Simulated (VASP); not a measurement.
Level of theory: PBEsol GGA, VASP's PBE PAW potentials (set 64) (plane waves; VASP 6.6.1).

VASP input:

INCAR:
```
SYSTEM = MgSe
PREC = Accurate
ENCUT = 400
EDIFF = 1E-6
NELM = 100
ALGO = Normal
LREAL = .FALSE.
LASPH = .TRUE.
ISMEAR = 0
SIGMA = 0.05
GGA = PS
LMAXMIX = 4
LWAVE = .FALSE.
LCHARG = .FALSE.
IBRION = 2
ISIF = 3
NSW = 60
EDIFFG = -0.02
```

POSCAR:
```
MgSe
1.0
  4.2174349280   0.0000000000   0.0000000000
 -2.1087174640   3.6524055259   0.0000000000
  0.0000000000   0.0000000000   6.7965927676
Mg Se
2 2
Cartesian
  2.1087195727   1.2174672912   3.3861107577
 -0.0000021087   2.4349382347   6.7844071415
  2.1087195727   1.2174672912   5.9592042978
 -0.0000021087   2.4349382347   2.5609079140
```

KPOINTS:
```
Automatic
0
gamma
6 6 3
```

POTCAR, in this order: Mg Se (PBE.64 set). Program: vasp_std.

What VASP printed:

File OUTCAR:
```
 ion  position               nearest neighbor table
   1  0.667  0.333  0.498-   4 2.57   4 2.57   4 2.57   3 2.57
   2  0.333  0.667  0.998-   3 2.57   3 2.57   3 2.57   4 2.57
   3  0.667  0.333  0.877-   2 2.57   2 2.57   2 2.57   1 2.57
   4  0.333  0.667  0.377-   1 2.57   1 2.57   1 2.57   2 2.57
  LATTYP: Found a hexagonal cell.
 ALAT       =     4.2174349280
 C/A-ratio  =     1.6115465641
 Subroutine PRICEL returns:
 Original cell was already a primitive cell.
 Subroutine GETGRP returns: Found 12 space group operations
The static configuration has the point symmetry C_3v.
 The point group associated with its full space group is C_6v.
The dynamic configuration has the point symmetry C_3v.
 Subroutine INISYM returns: Found 12 space group operations
 Subroutine IBZKPT returns following result:
 Found     14 irreducible k-points:

 Following reciprocal coordinates:
            Coordinates               Weight
  0.000000  0.000000  0.000000      1.000000
  0.166667 -0.000000  0.000000      6.000000
  0.333333  0.000000  0.000000      6.000000
  0.500000  0.000000  0.000000      3.000000
  0.166667  0.166667  0.000000      6.000000
  0.333333  0.166667  0.000000     12.000000
  0.333333  0.333333  0.000000      2.000000
  0.000000  0.000000  0.333333      2.000000
  0.166667 -0.000000  0.333333     12.000000
  0.333333  0.000000  0.333333     12.000000
  0.500000  0.000000  0.333333      6.000000
  0.166667  0.166667  0.333333     12.000000
  0.333333  0.166667  0.333333     24.000000
  0.333333  0.333333  0.333333      4.000000
   k-points           NKPTS =     14   k-points in BZ     NKDIM =     14   number of bands    NBANDS=     12
   number of dos      NEDOS =    301   number of ions     NIONS =      4
   total plane-waves  NPLWV =  37632
   dimension x,y,z NGX =    28 NGY =   28 NGZ =   48
   dimension x,y,z NGXF=    56 NGYF=   56 NGZF=   96
   ions per type =               2   2
   PREC   = accura    normal or accurate (medium, high low for compatibility)
   ISTART =      0    job   : 0-new  1-cont  2-samecut
   ICHARG =      2    charge: 1-file 2-atom 10-const
   ISPIN  =      1    spin polarized calculation?
   LNONCOLLINEAR =      F non collinear calculations
   LSORBIT =      F    spin-orbit coupling
   INIWAV =      1    electr: 0-lowe 1-rand  2-diag
   ENCUT  =  400.0 eV  29.40 Ry    5.42 a.u.   6.88  6.88 11.08*2*pi/ulx,y,z
   NELM   =    100;   NELMIN=  2; NELMDL= -5     # of ELM steps
   EDIFF  = 0.1E-05   stopping-criterion for ELM
   LREAL  =      F    real-space projection
   NLSPLINE    = F    spline interpolate recip. space projectors
   LMAXMIX     =    4 max onsite mixed and CHGCAR
   VOSKOWN=      0    Vosko Wilk Nusair interpolation
   EDIFFG = -.2E-01   stopping-criterion for IOM
   NSW    =     60    number of steps for IOM
   NBLOCK =      1;   KBLOCK =     60    inner block; outer block
   IBRION =      2    ionic relax: 0-MD 1-quasi-New 2-CG
   NFREE  =      1    steps in history (QN), initial steepest desc. (CG)
   ISIF   =      3    stress and relaxation
   ISYM   =      2    0-nonsym 1-usesym 2-fastsym
   TEIN   =    0.0    initial temperature
   TEBEG  =    0.0;   TEEND  =   0.0 temperature during run
   SMASS  =  -3.00    Nose mass-parameter (am)
   PSTRESS=    0.0 pullay stress
   NELECT =      16.0000    total number of electrons
   EFERMI =   0.00;   METHOD = LEGACY
   ISMEAR =     0;   SIGMA  =   0.05  broadening in eV -4-tet -1-fermi 0-gaus
   IALGO  =     38    algorithm
   LDIAG  =      T    sub-space diagonalisation (order eigenvalues)
   IMIX   =      4    mixing-type and parameters
     AMIX     =   0.40;   BMIX     =  1.00
     AMIX_MAG =   1.60;   BMIX_MAG =  1.00
     AMIN     =   0.10
   GGA     = PS    functional components
...
```

File OSZICAR:
```
       N       E                     dE             d eps       ncg     rms          rms(c)
DAV:   1     0.569405320889E+02    0.56941E+02   -0.49777E+03   336   0.848E+02
DAV:   2    -0.115735553822E+02   -0.68514E+02   -0.63690E+02   496   0.144E+02
DAV:   3    -0.166863916417E+02   -0.51128E+01   -0.50955E+01   424   0.450E+01
DAV:   4    -0.167445559280E+02   -0.58164E-01   -0.58155E-01   404   0.587E+00
DAV:   5    -0.167452377216E+02   -0.68179E-03   -0.68176E-03   424   0.639E-01    0.415E+00
DAV:   6    -0.161117112125E+02    0.63353E+00   -0.11040E+00   356   0.514E+00    0.256E+00
DAV:   7    -0.160279354235E+02    0.83776E-01   -0.37997E-01   404   0.307E+00    0.126E+00
DAV:   8    -0.160311913004E+02   -0.32559E-02   -0.11758E-02   380   0.772E-01    0.221E-01
DAV:   9    -0.160311588804E+02    0.32420E-04   -0.17179E-04   436   0.987E-02    0.148E-01
DAV:  10    -0.160314595705E+02   -0.30069E-03   -0.79778E-04   368   0.162E-01    0.641E-02
DAV:  11    -0.160314331195E+02    0.26451E-04   -0.72516E-05   412   0.443E-02    0.191E-02
DAV:  12    -0.160314346957E+02   -0.15762E-05   -0.12119E-05   372   0.195E-02    0.653E-03
DAV:  13    -0.160314347215E+02   -0.25775E-07   -0.30041E-07   288   0.361E-03
   1 F= -.16031435E+02 E0= -.16031435E+02  d E =-.160314E+02
```

### OUTCAR
```
------------------------ aborting loop because EDIFF is reached ----------------------------------------
  FORCE on cell =-STRESS in cart. coord.  units (eV):
  Direction    XX          YY          ZZ          XY          YZ          ZX
  --------------------------------------------------------------------------------------
  Total       -0.0362364     -0.0362363     -0.0062288      0.0000000      0.0000000      0.0000000
  in kB       -0.5545445     -0.5545444     -0.0953229      0.0000000      0.0000000      0.0000000
  external PRESSURE =      -0.4014706 kB  Pullay stress =       0.0000000 kB
  volume of cell :      104.69
      direct lattice vectors                 reciprocal lattice vectors
     4.217434928  0.000000000  0.000000000     0.237110949  0.136896080  0.000000000
    -2.108717464  3.652405526  0.000000000     0.000000000  0.273792161  0.000000000
     0.000000000  0.000000000  6.796592768     0.000000000  0.000000000  0.147132546
 POSITION                                       TOTAL-FORCE (eV/Angst)
 -----------------------------------------------------------------------------------
      2.10872      1.21747      3.38611        -0.000000      0.000000     -0.019771
     -0.00000      2.43494      6.78441         0.000000     -0.000000     -0.019771
      2.10872      1.21747      5.95920         0.000000      0.000000      0.019771
     -0.00000      2.43494      2.56091        -0.000000      0.000000      0.019771
 -----------------------------------------------------------------------------------
    total drift:                               -0.000750      0.000433      0.000026
  FREE ENERGIE OF THE ION-ELECTRON SYSTEM (eV)
  ---------------------------------------------------
  free  energy   TOTEN  =       -16.0314347215 eV

  energy  without entropy=      -16.0314347215  energy(sigma->0) =      -16.03143472

 reached required accuracy - stopping structural energy minimisation
```
(Selected blocks of OUTCAR.)

The structure comes from a computed database's MgSe entry (P6_3mc); how it stands against other phases isn't given here. It was relaxed first. The start is the result of an earlier pass.
